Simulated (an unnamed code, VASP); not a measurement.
# Hf2CO2: VASP beside the unnamed code, part 2 of 2

One calculation is typed for both programs; each brings its own data sets. How far apart do they land? Of the first pair: The structure shown is the start of the unnamed-code relaxation below; VASP solves that cell, so the two are compared at the walk's first step.

VASP 6.6.1 and the unnamed code.

So far: Set-up; the unnamed code: relaxation, PBE with D3(BJ).

### 3. VASP: single point, PBE with D3(BJ), start cell, pair 1

Level of this step: PBE with D3(BJ); plane waves and PAW (C, Hf_pv, O) (VASP).

The same cell, functional, mesh and smearing now go to VASP, with its own data sets.

Lines of VASP's logs that name or quote its potential files are left out.

The input, INCAR:

```
SYSTEM = Hf2CO2
PREC = Accurate
ENCUT = 520
EDIFF = 1E-06
NELM = 120
ISMEAR = -1
SIGMA = 0.02
LREAL = .FALSE.
ALGO = Normal
GGA = PE
IVDW = 12
NBANDS = 46
LASPH = .TRUE.
LORBIT = 11
LWAVE = .FALSE.
LCHARG = .FALSE.
ISIF = 2
LDIPOL = .TRUE.
IDIPOL = 3
DIPOL = 0.5 0.5 0.5
LVHAR = .TRUE.
GGA_COMPAT = .FALSE.
EFERMI = MIDGAP
NELMDL = -8
KPAR = 2
```

The input, POSCAR:

```
Hf2CO2
1.0
    3.2700000000      0.0000000000      0.0000000000
   -1.6350000000      2.8319030000      0.0000000000
    0.0000000000      0.0000000000     50.6000000000
C Hf O
2 4 4
Direct
    0.0000000000      0.0000000000      0.4288537549
    0.0000000000      0.0000000000      0.5711462451
    0.3333332745      0.6666665490      0.4545454545
    0.6666667255      0.3333334510      0.4031620553
    0.3333332745      0.6666665490      0.5968379447
    0.6666667255      0.3333334510      0.5454545455
    0.6666667255      0.3333334510      0.4733201581
    0.3333332745      0.6666665490      0.3843873518
    0.6666667255      0.3333334510      0.6156126482
    0.3333332745      0.6666665490      0.5266798419
```

The input, KPOINTS:

```
Automatic mesh
0
Gamma
9 9 1
0 0 0
```

PAW data sets: C, Hf_pv and O (PBE family, release 64).

Command:

```console
mpirun -np 2 vasp_std
```

Numbers of over 12 decimals in the logs are rounded to 6 here.

The program printed:

```text
[banner, memory and clock lines left out]
running    2 mpi-ranks, on    1 nodes
 distrk:  each k-point on    1 cores,    2 groups
 distr:  one band on    1 cores,    1 groups

 POSCAR found type information on POSCAR C HfO
 POSCAR found :  3 types and      10 ions
 LDA part: xc-table for (Slater+PW92), standard interpolation
|                                                                             |
|           W    W    AA    RRRRR   N    N  II  N    N   GGGG   !!!           |
|           W    W   A  A   R    R  NN   N  II  NN   N  G    G  !!!           |
|           W    W  A    A  R    R  N N  N  II  N N  N  G       !!!           |
|           W WW W  AAAAAA  RRRRR   N  N N  II  N  N N  G  GGG   !            |
|           WW  WW  A    A  R   R   N   NN  II  N   NN  G    G                |
|           W    W  A    A  R    R  N    N  II  N    N   GGGG   !!!           |
|                                                                             |
|     One of the lattice vectors is very long (>50 A), but AMIN is rather     |
|     large. This can spoil convergence since charge sloshing might occur     |
|     along the long lattice vector. If problems with convergence are         |
|     observed, try to decrease AMIN to a smaller value (e.g. 0.01).          |
|     Note: This warning only applies if the self-consistency cycle is        |
|     used.                                                                   |
|                                                                             |

 POSCAR, INCAR and KPOINTS ok, starting setup
 FFT: planning ... GRIDC
 FFT: planning ... GRID_SOFT
 FFT: planning ... GRID
 WAVECAR not read
 entering main loop
       N       E                     dE             d eps       ncg     rms          rms(c)
DAV:   1     0.537670531207E+03    0.53767E+03   -0.36142E+04  1392   0.127E+03
DAV:   2    -0.492153897547E+02   -0.58689E+03   -0.57619E+03  1506   0.317E+02
DAV:   3    -0.116940331951E+03   -0.67725E+02   -0.67110E+02  1268   0.992E+01
DAV:   4    -0.119144248233E+03   -0.22039E+01   -0.21973E+01  1450   0.191E+01
DAV:   5    -0.119197327418E+03   -0.53079E-01   -0.53036E-01  1346   0.277E+00
DAV:   6    -0.119199793535E+03   -0.24661E-02   -0.24657E-02  1480   0.592E-01
DAV:   7    -0.119199884666E+03   -0.91131E-04   -0.91118E-04  1344   0.109E-01
DAV:   8    -0.119199889717E+03   -0.50508E-05   -0.50502E-05  1400   0.259E-02    0.116E+02
DAV:   9    -0.101599943248E+03    0.17600E+02   -0.94861E+01  1188   0.369E+01    0.904E+01
DAV:  10    -0.102543009576E+03   -0.94307E+00   -0.21577E+01  1298   0.239E+01    0.148E+01
DAV:  11    -0.101052366345E+03    0.14906E+01   -0.85694E+00  1278   0.137E+01    0.328E+00
DAV:  12    -0.101088392351E+03   -0.36026E-01   -0.71479E-01  1288   0.377E+00    0.404E+00
DAV:  13    -0.101075557775E+03    0.12835E-01   -0.10055E-01  1376   0.158E+00    0.112E+00
DAV:  14    -0.101074238870E+03    0.13189E-02   -0.17338E-02  1344   0.667E-01    0.306E-01
[...]
DAV:  24    -0.101075597928E+03   -0.68818E-04   -0.12414E-06   994   0.349E-03    0.713E-03
DAV:  25    -0.101075659276E+03   -0.61348E-04   -0.22815E-06  1022   0.340E-03    0.642E-03
DAV:  26    -0.101075679870E+03   -0.20594E-04   -0.78930E-07   970   0.227E-03    0.240E-03
DAV:  27    -0.101075691614E+03   -0.11744E-04   -0.42788E-07   906   0.182E-03    0.333E-03
DAV:  28    -0.101075694448E+03   -0.28340E-05   -0.11190E-07   778   0.905E-04    0.192E-03
DAV:  29    -0.101075696187E+03   -0.17388E-05   -0.50506E-08   750   0.627E-04    0.664E-04
DAV:  30    -0.101075698240E+03   -0.20526E-05   -0.67158E-08   804   0.560E-04    0.468E-04
DAV:  31    -0.101075698707E+03   -0.46759E-06   -0.15646E-08   732   0.314E-04
   1 F= -.10323252E+03 E0= -.10323252E+03  d E =-.664718E-13
```

Hardware: 2 MPI ranks of Intel Xeon Platinum 8559C (Emerald Rapids), shared host.

OUTCAR, selected parts (step 3):

```text
ion  position               nearest neighbor table
   1  0.000  0.000  0.429-   4 2.29   3 2.29   4 2.29   4 2.29   3 2.29   3 2.29
   2  0.000  0.000  0.571-   5 2.29   6 2.29   5 2.29   5 2.29   6 2.29   6 2.29
   3  0.333  0.667  0.455-   7 2.11   7 2.11   7 2.11   1 2.29   1 2.29   1 2.29   4 3.21   4 3.21
                             4 3.21
   4  0.667  0.333  0.403-   8 2.11   8 2.11   8 2.11   1 2.29   1 2.29   1 2.29   3 3.21   3 3.21
                             3 3.21
   5  0.333  0.667  0.597-   9 2.11   9 2.11   9 2.11   2 2.29   2 2.29   2 2.29   6 3.21   6 3.21
                             6 3.21
   6  0.667  0.333  0.545-  10 2.11  10 2.11  10 2.11   2 2.29   2 2.29   2 2.29   5 3.21   5 3.21
                             5 3.21
   7  0.667  0.333  0.473-   3 2.11   3 2.11   3 2.11
   8  0.333  0.667  0.384-   4 2.11   4 2.11   4 2.11
   9  0.667  0.333  0.616-   5 2.11   5 2.11   5 2.11
  10  0.333  0.667  0.527-   6 2.11   6 2.11   6 2.11

  LATTYP: Found a hexagonal cell.
 ALAT       =     3.2700000000
 C/A-ratio  =    15.4740061162

 Subroutine GETGRP returns: Found 12 space group operations
 (whereof 12 operations were pure point group operations)

The static configuration has the point symmetry D_3d.

 Found     12 irreducible k-points:

   k-points           NKPTS =     12   k-points in BZ     NKDIM =     12   number of bands    NBANDS=     46

   dimension x,y,z NGX =    24 NGY =   24 NGZ =  378
   dimension x,y,z NGXF=    48 NGYF=   48 NGZF=  756

   ENCUT  =  520.0 eV  38.22 Ry    6.18 a.u.   6.08  6.08 94.08*2*pi/ulx,y,z

   NELECT =      72.0000    total number of electrons

 k-points in reciprocal lattice and weights: Automatic mesh
   0.00000000  0.00000000  0.00000000       0.012
   0.11111111 -0.00000000  0.00000000       0.074
   0.22222222 -0.00000000  0.00000000       0.074
   0.33333333 -0.00000000  0.00000000       0.074
   0.44444444 -0.00000000  0.00000000       0.074
   0.11111111  0.11111111  0.00000000       0.074
   0.22222222  0.11111111  0.00000000       0.148
   0.33333333  0.11111111  0.00000000       0.148
   0.44444444  0.11111111  0.00000000       0.074
   0.22222222  0.22222222  0.00000000       0.074
   0.33333333  0.22222222  0.00000000       0.148
   0.33333333  0.33333333  0.00000000       0.025

 dipolmoment           0.000000      0.000000     -0.000000 electrons x Angstroem

 average (electrostatic) potential at core
       1 -55.8978       2 -55.8978       3 -44.9365       4 -44.9353       5 -44.9353
       6 -44.9365       7 -78.1622       8 -78.1683       9 -78.1683      10 -78.1622

 E-fermi :  -2.6529

 k-point     1 :       0.0000    0.0000    0.0000
  band No.  band energies     occupation
    ...
     32      -3.9811      2.00000
     33      -3.2309      2.00000
     34      -3.2309      2.00000
     35      -3.2193      2.00000
     36      -3.2193      2.00000
     37      -0.8498      0.00000
     38      -0.8498      0.00000
     39      -0.8361      0.00000
     40      -0.8361      0.00000
     41      -0.2906      0.00000
    ...

 k-point     2 :       0.1111   -0.0000    0.0000
  band No.  band energies     occupation
    ...
     32      -4.1391      2.00000
     33      -4.0077      2.00000
     34      -3.7913      2.00000
     35      -3.6334      2.00000
     36      -3.6156      2.00000
     37      -0.9551      0.00000
     38      -0.9221      0.00000
     39      -0.3322      0.00000
     40      -0.3106      0.00000
     41      -0.0321      0.00000
    ...

 k-point     3 :       0.2222   -0.0000    0.0000
  band No.  band energies     occupation
    ...
     32      -5.1895      2.00000
     33      -4.1795      2.00000
     34      -4.1639      2.00000
     35      -3.9328      2.00000
     36      -3.8990      2.00000
     37      -1.4637      0.00000
     38      -1.3727      0.00000
     39       0.5048      0.00000
     40       0.5308      0.00000
     41       0.6211      0.00000
    ...

 Edisp (eV)   -2.15682

  Total      -1.39818    -1.39818     6.72376    -0.00000     0.00000     0.00000
  in kB      -4.78076    -4.78076    22.99039    -0.00000     0.00000     0.00000
  external pressure =        4.48 kB  Pullay stress =        0.00 kB

  energy-cutoff  :      520.00
  volume of cell :      468.57
      direct lattice vectors                 reciprocal lattice vectors
     3.270000000  0.000000000  0.000000000     0.305810398  0.176559720  0.000000000
    -1.635000000  2.831903000  0.000000000     0.000000000  0.353119439  0.000000000
     0.000000000  0.000000000 50.600000000     0.000000000  0.000000000  0.019762846

 POSITION                                       TOTAL-FORCE (eV/Angst)
 -----------------------------------------------------------------------------------
      0.00000      0.00000     21.70000        -0.000000      0.000000      0.009394
      0.00000      0.00000     28.90000        -0.000000     -0.000000     -0.009394
      0.00000      1.88794     23.00000        -0.000000      0.000000      2.134548
      1.63500      0.94397     20.40000         0.000000      0.000000     -1.964827
      0.00000      1.88794     30.20000        -0.000000     -0.000000      1.964827
      1.63500      0.94397     27.60000        -0.000000     -0.000000     -2.134548
      1.63500      0.94397     23.95000         0.000000      0.000000     -0.311023
      0.00000      1.88794     19.45000         0.000000      0.000000      0.288406
      1.63500      0.94397     31.15000         0.000000     -0.000000     -0.288406
      0.00000      1.88794     26.65000        -0.000000     -0.000000      0.311023
 -----------------------------------------------------------------------------------
    total drift:                                0.000000      0.000000      0.000000

  FREE ENERGIE OF THE ION-ELECTRON SYSTEM (eV)
  ---------------------------------------------------
  free  energy   TOTEN  =      -103.2325199691 eV

  energy  without entropy=     -103.2325199691  energy(sigma->0) =     -103.23251997

 vacuum level on the upper side and lower side of the slab         2.779         2.779

 total charge
# of ion       s       p       d       tot
------------------------------------------
    1        0.867   1.597   0.000   2.464
    2        0.867   1.597   0.000   2.464
    3        0.322   6.666   1.578   8.566
    4        0.322   6.666   1.580   8.568
    5        0.322   6.666   1.580   8.568
    6        0.322   6.666   1.578   8.566
    7        1.568   3.480   0.000   5.048
    8        1.568   3.477   0.000   5.045
    9        1.568   3.477   0.000   5.045
   10        1.568   3.480   0.000   5.048
--------------------------------------------------
tot          9.293  43.773   6.317  59.384

[... 3 further parts left out ...]
```

Harder data sets than Hf_pv exist (the GW ones), and pressures, volumes and forces can shift noticeably with them.

### 4. Differences

Known differences besides the potentials themselves: the unnamed code cuts the interaction across the vacuum, VASP repeats the sheet with a dipole correction (LDIPOL); the data sets hold 136 valence electrons in the unnamed code (on its default PAW (the set named soft_2) files) and 72 in VASP; the cutoff is 420 eV in the unnamed code and 520 eV in VASP. Total energies have different zeros and are not compared.

Forces (eV/Å; atoms numbered as in POSCAR):

```csv
atom,"unnamed code x, y, z","VASP x, y, z"
C1,"0.000, 0.000, 0.009","0.000, 0.000, 0.009"
C2,"0.000, 0.000, -0.009","0.000, 0.000, -0.009"
Hf3,"0.000, 0.000, 2.042","0.000, 0.000, 2.135"
Hf4,"0.000, 0.000, -1.873","0.000, 0.000, -1.965"
Hf5,"0.000, 0.000, 1.873","0.000, 0.000, 1.965"
Hf6,"0.000, 0.000, -2.042","0.000, 0.000, -2.135"
O7,"0.000, 0.000, -0.133","0.000, 0.000, -0.311"
O8,"0.000, 0.000, 0.111","0.000, 0.000, 0.288"
O9,"0.000, 0.000, -0.111","0.000, 0.000, -0.288"
O10,"0.000, 0.000, 0.133","0.000, 0.000, 0.311"
```

The forces differ by 73 meV/Å r.m.s., which is 9.7 % of the r.m.s. force of 0.757 eV/Å (both taken over all components). Where the cell holds vacuum, a pressure given here is an average over it and none of the material.

### 5. The unnamed code: relaxation, PBE with D3(BJ)

This run makes the geometry at which the two programs are then compared.

The structure compared here is the end of the unnamed-code relaxation.

This is the run of step 2 again, met here at its other cell.

### 6. VASP: single point, PBE with D3(BJ), relaxed cell, pair 2

The same cell, functional, mesh and smearing now go to VASP, with its own data sets.

INCAR is that of step 3.

The input, POSCAR:

```
Hf2CO2
1.0
    3.2976066903      0.0000000000      0.0000000000
   -1.6488033452      2.8558111655      0.0000000000
    0.0000000000      0.0000000000     50.6000000000
C Hf O
2 4 4
Direct
    0.0000000000      0.0000000000      0.4387032975
    0.0000000000      0.0000000000      0.5612967025
    0.3333333333      0.6666666667      0.4658267056
    0.6666666667      0.3333333333      0.4116332207
    0.3333333333      0.6666666667      0.5883667793
    0.6666666667      0.3333333333      0.5341732944
    0.6666666667      0.3333333333      0.4830254480
    0.3333333333      0.6666666667      0.3934464661
    0.6666666667      0.3333333333      0.6065535339
    0.3333333333      0.6666666667      0.5169745520
```

KPOINTS is that of step 3.

Command:

```console
mpirun -np 2 vasp_std
```

The program printed:

```text
[banner, memory and clock lines left out]
running    2 mpi-ranks, on    1 nodes
[...]
LDA part: xc-table for (Slater+PW92), standard interpolation
 [... a notice as in an earlier step ...]

 POSCAR, INCAR and KPOINTS ok, starting setup
[...]
entering main loop
       N       E                     dE             d eps       ncg     rms          rms(c)
DAV:   1     0.540118285709E+03    0.54012E+03   -0.35909E+04  1392   0.127E+03
DAV:   2    -0.470866281603E+02   -0.58720E+03   -0.57652E+03  1490   0.315E+02
DAV:   3    -0.117174634218E+03   -0.70088E+02   -0.68941E+02  1290   0.101E+02
DAV:   4    -0.119596131767E+03   -0.24215E+01   -0.24124E+01  1440   0.196E+01
[...]
DAV:  29    -0.101292506131E+03   -0.13440E-05   -0.29507E-08   758   0.466E-04    0.791E-04
DAV:  30    -0.101292507343E+03   -0.12118E-05   -0.31529E-08   810   0.333E-04    0.399E-04
DAV:  31    -0.101292507542E+03   -0.19883E-06   -0.72787E-09   732   0.292E-04
   1 F= -.10358856E+03 E0= -.10358856E+03  d E =-.629518E-10
```

Parts of OUTCAR (step 6):

```text
 Edisp (eV)   -2.29605

  Total      -1.81786    -1.81786    -1.39192     0.00000     0.00000    -0.00000
  in kB      -6.11211    -6.11211    -4.67999     0.00000     0.00000    -0.00000
  external pressure =       -5.63 kB  Pullay stress =        0.00 kB

 POSITION                                       TOTAL-FORCE (eV/Angst)
 -----------------------------------------------------------------------------------
      0.00000      0.00000     22.19839        -0.000000     -0.000000     -0.002161
      0.00000      0.00000     28.40161         0.000000     -0.000000      0.002161
     -0.00000      1.90387     23.57083        -0.000000      0.000000      0.120168
      1.64880      0.95194     20.82864        -0.000000     -0.000000     -0.077742
     -0.00000      1.90387     29.77136         0.000000      0.000000      0.077742
      1.64880      0.95194     27.02917         0.000000     -0.000000     -0.120168
      1.64880      0.95194     24.44109        -0.000000     -0.000000     -0.141266
     -0.00000      1.90387     19.90839        -0.000000     -0.000000      0.168426
      1.64880      0.95194     30.69161         0.000000     -0.000000     -0.168426
     -0.00000      1.90387     26.15891         0.000000      0.000000      0.141266
 -----------------------------------------------------------------------------------
    total drift:                               -0.000000      0.000000     -0.000000

  FREE ENERGIE OF THE ION-ELECTRON SYSTEM (eV)
  ---------------------------------------------------
  free  energy   TOTEN  =      -103.5885618084 eV

  energy  without entropy=     -103.5885618083  energy(sigma->0) =     -103.58856181

[... 1 part as in an earlier step ...]

[... 2 further parts left out ...]
[key lines of the parts left out:]
E-fermi :  -2.2429
```

### 7. Side by side

What differs besides the data sets and the points named for the pairs above, as far as they apply: the data sets hold 136 valence electrons in the unnamed code (on its default PAW (the set named soft_2) files) and 72 in VASP. Total energies have different zeros and are not compared.

Both answers:

| quantity | unnamed code | VASP | difference |
| --- | --- | --- | --- |
| gap on the k mesh (eV) | 0.816 | 0.843 | -0.027 |

Forces (eV/Å; atoms numbered as in POSCAR):

```
atom       unnamed x, y, z          VASP x, y, z
  C1  0.000, 0.000, -0.001  0.000, 0.000, -0.002
  C2   0.000, 0.000, 0.001   0.000, 0.000, 0.002
 Hf3   0.000, 0.000, 0.001   0.000, 0.000, 0.120
 Hf4   0.000, 0.000, 0.000  0.000, 0.000, -0.078
 Hf5   0.000, 0.000, 0.000   0.000, 0.000, 0.078
 Hf6  0.000, 0.000, -0.001  0.000, 0.000, -0.120
  O7   0.000, 0.000, 0.000  0.000, 0.000, -0.141
  O8   0.000, 0.000, 0.001   0.000, 0.000, 0.168
  O9  0.000, 0.000, -0.001  0.000, 0.000, -0.168
 O10   0.000, 0.000, 0.000   0.000, 0.000, 0.141
```

The forces differ by 67 meV/Å r.m.s., where the r.m.s. force is 0.000 eV/Å in the unnamed code and 0.068 eV/Å in VASP: the atoms lie near their places of rest in the unnamed code, so a percentage would say little (all taken over all components). A gap on the mesh is an upper bound, since the band edges may lie between its points; neither run holds spin-orbit coupling, which can move the band edges of a compound of Hf. Where the cell holds vacuum, a pressure given here is an average over it and none of the material.

### 8. What came out

```
r.m.s. force difference (single point, PBE with D3(BJ), start cell, pair 1)   : 9.7 % of the r.m.s. force
r.m.s. force difference (single point, PBE with D3(BJ), relaxed cell, pair 2) : 67 meV/Å
```

What this shows: The r.m.s. force difference is 67 meV/Å (single point, PBE with D3(BJ), relaxed cell, pair 2), beyond the 12 meV/Å picked in this series as the mark of a large difference. The data sets hold unlike numbers of valence electrons (136 in the unnamed code and 72 in VASP), so part of the differences may come from the potentials. What causes the difference of the single point, PBE with D3(BJ), start cell, pair 1 pair stays open here. What causes the difference of the single point, PBE with D3(BJ), relaxed cell, pair 2 pair stays open here. Such differences can come from data sets, numerical settings and the points named under the comparisons, not from the functional's error against experiment.

[Lines on the potential files, build, host, timing and source positions are cut from VASP's logs without a mark.]

[Logs are printed without paths, hosts, clocks, repeated set-up lines and the standing remarks that a program may print on its own settings, such as how far it seeks lower states.]

[Hosts, paths, dates, database ids (printed as entryN), source tags and the programs' standing remarks are cut or masked in the printed files.]

[VASP runs that did not converge can be left out without a line of their own.]
